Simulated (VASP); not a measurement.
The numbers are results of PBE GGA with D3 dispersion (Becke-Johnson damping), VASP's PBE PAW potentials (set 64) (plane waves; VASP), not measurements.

A VASP calculation is set up with these files.

**INCAR**
```
SYSTEM = C on Ru
PREC = Normal; ENCUT = 450; LREAL = Auto
LASPH = T; SYMPREC = 1E-4
EDIFF = 1E-6; NELM = 100; NELMIN = 4
ALGO = Normal; LMAXMIX = 4
ISMEAR = 1; SIGMA = 0.1
GGA = PE; IVDW = 12
LWAVE = F; LCHARG = F; LORBIT = 11
LVHAR = T
DIPOL = 0.5 0.5 0.5
LDIPOL = T; IDIPOL = 3
```

**KPOINTS**
```
Regular mesh
0
G
4 4 1
0 0 0
```

File POSCAR:
```
C on Ru
1
    7.3799990000     0.0000000000     0.0000000000
   -3.6900000000     6.3912670000     0.0000000000
    0.0000000000     0.0000000000    24.3200000000
Ru C
28 18
Direct
  0.2380679768   0.0475829298   0.3147155744
  0.2371322979   0.0480674632   0.4833777629
  0.1904280630   0.2381297522   0.3972628783
  0.1903265641   0.2398576140   0.5662531972
  0.3809585801   0.4761677255   0.3147370438
  0.3804876653   0.4762187819   0.4836386564
  0.3333330000   0.6666670000   0.3973881843
  0.3333330000   0.6666670000   0.5663122970
  0.5238322745   0.9047908546   0.3147370438
  0.5237812181   0.9042688835   0.4836386564
  0.4759410704   0.0953239116   0.3973429294
  0.4737501873   0.0956653785   0.5656500960
  0.6666670000   0.3333330000   0.3147687516
  0.6666670000   0.3333330000   0.4834906412
  0.6193828412   0.5240589296   0.3973429294
  0.6219151912   0.5262498127   0.5656500960
  0.8095149530   0.7619320232   0.3147155744
  0.8109351653   0.7628677021   0.4833777629
  0.7618702478   0.9522983108   0.3972628783
  0.7601423860   0.9504689501   0.5662531972
  0.9524170702   0.1904850470   0.3147155744
  0.9519325368   0.1890648347   0.4833777629
  0.9046760884   0.3806171588   0.3973429294
  0.9043346215   0.3780848088   0.5656500960
  0.0952091454   0.6190414199   0.3147370438
  0.0957311165   0.6195123347   0.4836386564
  0.0477016892   0.8095719370   0.3972628783
  0.0495310499   0.8096734359   0.5662531972
  0.4447785045   0.2219901540   0.6923601753
  0.3333768166   0.3329716027   0.6915764837
  0.4442815189   0.5551448889   0.6915463837
  0.3333330000   0.6666670000   0.6908329242
  0.4448551111   0.8891376301   0.6915463837
  0.3338038617   0.9999918014   0.6915852180
  0.7780098460   0.2227883505   0.6923601753
  0.6666670000   0.3333330000   0.6930882098
  0.7772116495   0.5552214955   0.6923601753
  0.6661879397   0.6661961383   0.6915852180
  0.7777839346   0.8890328769   0.6908786858
  0.6670283973   0.0004052139   0.6915764837
  0.1112489423   0.2222160654   0.6908786858
  0.0000081986   0.3338120603   0.6915852180
  0.1108623699   0.5557184811   0.6915463837
  0.9995947861   0.6666231834   0.6915764837
  0.1109671231   0.8887510577   0.6908786858
  0.0000000000   0.0000000000   0.6909507372
```

POTCAR, in this order: Ru C (PBE.64 set). Program: vasp_std. Read from the step before: WAVECAR.

The resulting files:

### OUTCAR
```
 ion  position               nearest neighbor table
   1  0.238  0.048  0.315-  27 2.57  11 2.57   3 2.57  25 2.79  17 2.79  21 2.79   9 2.79   5 2.79
                            13 2.79
   2  0.237  0.048  0.483-  12 2.56  28 2.58   4 2.58   3 2.64  27 2.64  11 2.64  18 2.78  22 2.78
                             6 2.79  26 2.79  14 2.79  10 2.80
   3  0.190  0.238  0.397-   5 2.57  21 2.57   1 2.57   2 2.64  22 2.64   6 2.65  23 2.79  11 2.79
                             7 2.79  19 2.79  27 2.79  15 2.79
   4  0.190  0.240  0.566-   6 2.57  22 2.58   2 2.58  24 2.77   8 2.78  12 2.78  20 2.80  28 2.80
                            16 2.81
   5  0.381  0.476  0.315-   3 2.57   7 2.58  15 2.58  21 2.79  13 2.79  17 2.79   1 2.79  25 2.79
                             9 2.79
   6  0.380  0.476  0.484-   4 2.57   8 2.57  16 2.58   7 2.64   3 2.65  15 2.65  26 2.79  10 2.79
                             2 2.79  22 2.79  14 2.79  18 2.80
   7  0.333  0.667  0.397-  25 2.58   9 2.58   5 2.58  26 2.64  10 2.64   6 2.64  27 2.79  19 2.79
                             3 2.79  11 2.79  23 2.79  15 2.79
   8  0.333  0.667  0.566-  26 2.57  10 2.57   6 2.57  28 2.78  20 2.78   4 2.78  12 2.80  24 2.80
                            16 2.80
   9  0.524  0.905  0.315-  19 2.57   7 2.58  11 2.58  17 2.79  13 2.79   1 2.79  21 2.79  25 2.79
                             5 2.79
  10  0.524  0.904  0.484-  20 2.57   8 2.57  12 2.58   7 2.64  19 2.65  11 2.65  26 2.79   6 2.79
                            22 2.79  18 2.79  14 2.79   2 2.80
  11  0.476  0.095  0.397-   1 2.57  13 2.57   9 2.58  14 2.64   2 2.64  10 2.65  27 2.79   3 2.79
                            23 2.79  15 2.79   7 2.79  19 2.79
  12  0.474  0.096  0.566-   2 2.56  14 2.57  10 2.58  28 2.77   4 2.78   8 2.80  24 2.80  16 2.80
                            20 2.81
  13  0.667  0.333  0.315-  23 2.57  11 2.57  15 2.57   9 2.79  25 2.79   5 2.79  21 2.79   1 2.79
                            17 2.79
  14  0.667  0.333  0.483-  24 2.57  12 2.57  16 2.57  23 2.64  11 2.64  15 2.64  10 2.79  26 2.79
                             6 2.79  22 2.79   2 2.79  18 2.79
  15  0.619  0.524  0.397-  17 2.57  13 2.57   5 2.58  14 2.64  18 2.64   6 2.65  19 2.79  27 2.79
                            23 2.79  11 2.79   7 2.79   3 2.79
  16  0.622  0.526  0.566-  18 2.56  14 2.57   6 2.58  20 2.77  28 2.78   8 2.80  24 2.80  12 2.80
                             4 2.81
  17  0.810  0.762  0.315-  19 2.57  15 2.57  27 2.57   9 2.79   1 2.79  21 2.79   5 2.79  25 2.79
                            13 2.79
  18  0.811  0.763  0.483-  16 2.56  20 2.58  28 2.58  27 2.64  19 2.64  15 2.64   2 2.78  22 2.78
                            26 2.79  10 2.79  14 2.79   6 2.80
  19  0.762  0.952  0.397-   9 2.57  17 2.57  21 2.57  22 2.64  18 2.64  10 2.65  15 2.79  23 2.79
                             7 2.79   3 2.79  27 2.79  11 2.79
  20  0.760  0.950  0.566-  10 2.57  18 2.58  22 2.58  16 2.77   8 2.78  24 2.78   4 2.80  28 2.80
...
```

**OSZICAR**
```
       N       E                     dE             d eps       ncg     rms          rms(c)
DAV:   1    -0.408232631039E+03   -0.40823E+03   -0.18736E-02  2184   0.392E-01    0.572E-01
DAV:   2    -0.408967026886E+03   -0.73440E+00   -0.24574E+00  2312   0.425E+00    0.656E+00
DAV:   3    -0.408237851657E+03    0.72918E+00   -0.17166E+00  2519   0.393E+00    0.105E+00
DAV:   4    -0.408227231866E+03    0.10620E-01   -0.12367E-01  2008   0.757E-01    0.231E-01
DAV:   5    -0.408227039855E+03    0.19201E-03   -0.91853E-03  1936   0.261E-01    0.115E-01
DAV:   6    -0.408226915136E+03    0.12472E-03   -0.13096E-03  1984   0.113E-01    0.548E-02
DAV:   7    -0.408226873094E+03    0.42043E-04   -0.21341E-04  1904   0.445E-02    0.156E-02
DAV:   8    -0.408226874092E+03   -0.99831E-06   -0.34733E-05  1992   0.159E-02    0.149E-02
DAV:   9    -0.408226871651E+03    0.24405E-05   -0.12052E-05  1832   0.112E-02    0.747E-03
DAV:  10    -0.408226871603E+03    0.48778E-07   -0.23809E-06  1104   0.516E-03
   1 F= -.42408171E+03 E0= -.42408384E+03  d E =0.637116E-02
```

### OUTCAR
```
------------------------ aborting loop because EDIFF is reached ----------------------------------------
 Edisp (eV)  -15.85484
  FORCE on cell =-STRESS in cart. coord.  units (eV):
  Direction    XX          YY          ZZ          XY          YZ          ZX
  --------------------------------------------------------------------------------------
  Total     -54.83784   -54.83785    -1.32300     0.00000     0.00000     0.00000
  in kB     -76.59212   -76.59213    -1.84784     0.00000     0.00000     0.00000
  external pressure =      -51.68 kB  Pullay stress =        0.00 kB
  volume of cell :     1147.11
      direct lattice vectors                 reciprocal lattice vectors
     7.379999000  0.000000000  0.000000000     0.135501373  0.078231760  0.000000000
    -3.690000000  6.391267000  0.000000000     0.000000000  0.156463499  0.000000000
     0.000000000  0.000000000 24.320000000     0.000000000  0.000000000  0.041118421
 POSITION                                       TOTAL-FORCE (eV/Angst)
 -----------------------------------------------------------------------------------
      1.58136      0.30412      7.65388         0.000746     -0.002899     -0.004182
      1.57267      0.30721     11.75575         0.020218      0.003442      0.036813
      0.52666      1.52195      9.66143        -0.004612      0.008127     -0.012146
      0.51954      1.53299     13.77128         0.014986     -0.005025     -0.007602
      1.05442      3.04332      7.65440         0.012056      0.002816      0.008112
      1.05075      3.04364     11.76209        -0.000041     -0.009880      0.011491
     -0.00000      4.26085      9.66448        -0.000000     -0.000000     -0.003395
     -0.00000      4.26085     13.77272        -0.000000     -0.000000      0.017736
      0.52720      5.78276      7.65440        -0.008467      0.009033      0.008112
      0.52875      5.77942     11.76209         0.008577      0.004904      0.011491
      3.16070      0.60924      9.66338        -0.010523     -0.013091     -0.001110
      3.14327      0.61142     13.75661         0.035342      0.000962      0.010021
      3.69000      2.13042      7.65518        -0.000000     -0.000000     -0.011464
      3.69000      2.13042     11.75849        -0.000000     -0.000000      0.022969
      2.63727      3.34940      9.66338        -0.006076      0.015659     -0.001110
      2.64787      3.36340     13.75661        -0.016838     -0.031088      0.010021
      3.16269      4.86971      7.65388        -0.002883      0.000804     -0.004182
      3.16972      4.87569     11.75575        -0.007128     -0.019230      0.036813
      2.10862      6.08639      9.66143        -0.004732     -0.008057     -0.012146
      2.10262      6.07470     13.77128        -0.003141      0.015491     -0.007602
      6.32595      1.21744      7.65388         0.002137      0.002095     -0.004182
      6.32761      1.20836     11.75575        -0.013089      0.015788      0.036813
      5.27203      2.43263      9.66338         0.016599     -0.002567     -0.001110
      5.27886      2.41644     13.75661        -0.018504      0.030126      0.010021
     -1.58162      3.95646      7.65440        -0.003589     -0.011849      0.008112
     -1.57950      3.95947     11.76209        -0.008535      0.004975      0.011491
     -2.63528      5.17419      9.66143         0.009344     -0.000070     -0.012146
     -2.62216      5.17484     13.77128        -0.011845     -0.010466     -0.007602
      2.46332      1.41880     16.83820        -0.026678     -0.008314      0.016626
      1.23166      2.12811     16.81914         0.000032     -0.005892     -0.002346
      1.23031      3.54808     16.81841        -0.001577      0.016322     -0.004787
     -0.00000      4.26085     16.80106        -0.000000     -0.000000     -0.046166
      0.00211      5.68272     16.81841        -0.013346     -0.009527     -0.004787
     -1.22650      6.39121     16.81935        -0.021191      0.011502     -0.009275
      4.91962      1.42390     16.83820         0.020539     -0.018947      0.016626
      3.69000      2.13042     16.85591         0.000000     -0.000000      0.032108
      3.68705      3.54857     16.83820         0.006139      0.027261      0.016626
      2.45820      4.25784     16.81935         0.020556      0.012601     -0.009275
      2.45951      5.68205     16.80217        -0.017836     -0.016652     -0.038443
      4.92117      0.00259     16.81914         0.005087      0.002974     -0.002346
      0.00104      1.42024     16.80217        -0.005503      0.023772     -0.038443
     -1.23171      2.13348     16.81935         0.000635     -0.024103     -0.009275
     -1.23244      3.55175     16.81841         0.014923     -0.006795     -0.004787
      4.91717      4.26057     16.81914        -0.005119      0.002918     -0.002346
     -2.46055      5.68025     16.80217         0.023339     -0.007121     -0.038443
      0.00000      0.00000     16.80392        -0.000000     -0.000000     -0.021297
 -----------------------------------------------------------------------------------
    total drift:                                0.002096     -0.001203      0.010517
  FREE ENERGIE OF THE ION-ELECTRON SYSTEM (eV)
  ---------------------------------------------------
  free  energy   TOTEN  =      -424.0817128114 eV

  energy  without entropy=     -424.0880839726  energy(sigma->0) =     -424.08383653

 total charge

# of ion       s       p       d       tot
------------------------------------------
    1        0.588   0.549   6.526   7.662
    2        0.622   0.799   6.557   7.978
    3        0.621   0.796   6.559   7.976
    4        0.584   0.552   6.558   7.694
    5        0.588   0.548   6.525   7.661
    6        0.620   0.795   6.555   7.970
    7        0.620   0.794   6.557   7.971
    8        0.587   0.557   6.556   7.700
    9        0.588   0.548   6.525   7.661
   10        0.620   0.795   6.555   7.970
   11        0.620   0.794   6.557   7.971
   12        0.588   0.550   6.561   7.700
   13        0.588   0.549   6.525   7.662
   14        0.621   0.798   6.557   7.976
   15        0.620   0.794   6.557   7.971
   16        0.588   0.550   6.561   7.700
   17        0.588   0.549   6.526   7.662
   18        0.622   0.799   6.557   7.978
   19        0.621   0.796   6.559   7.976
   20        0.584   0.552   6.558   7.694
   21        0.588   0.549   6.526   7.662
   22        0.622   0.799   6.557   7.978
   23        0.620   0.794   6.557   7.971
   24        0.588   0.550   6.561   7.700
   25        0.588   0.548   6.525   7.661
   26        0.620   0.795   6.555   7.970
   27        0.621   0.796   6.559   7.976
   28        0.584   0.552   6.558   7.694
   29        0.867   1.795   0.000   2.662
   30        0.867   1.792   0.000   2.659
   31        0.867   1.792   0.000   2.659
   32        0.866   1.791   0.000   2.657
   33        0.867   1.792   0.000   2.659
   34        0.867   1.792   0.000   2.659
   35        0.867   1.795   0.000   2.662
   36        0.867   1.798   0.000   2.665
   37        0.867   1.795   0.000   2.662
...
```
(Selected blocks of OUTCAR.)

This is a single-point run: the electronic loop converged, and the atoms and cell were held fixed.  At this cut-off the stress carries a Pulay error, which pulls relaxed volumes low.

The cell is a graphene sheet on a four-layer Ru slab with vacuum. The Ru is stretched in plane to fit the graphene, which gives the large in-plane stress.
